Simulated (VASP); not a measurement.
Input:

```yaml
crystal:
  lattice:
    - [0.00000, 3.35527, 3.35527]
    - [3.35527, 0.00000, 3.35527]
    - [3.35527, 3.35527, 0.00000]
  atoms:
    - { symbol: Sr, position: [0.00000, 0.00000, 0.00000] }
    - { symbol: Te, position: [0.50000, 0.50000, 0.50000] }
```

These are r2SCAN meta-GGA, VASP's PBE PAW potentials (set 64) (plane waves; VASP) values and carry that method's errors. Run with 400 eV cut-off, 9×9×9 Γ-centred mesh, Gaussian smearing of 0.010 eV, potentials Sr_sv Te.

### Question
Predict the energy per atom (σ→0).

### Answer

The energy per atom (σ→0) is -22.297 eV/atom.

Only differences to runs with the same potentials and settings are physical.

The compound is SrTe in the rock salt structure. It was relaxed first.
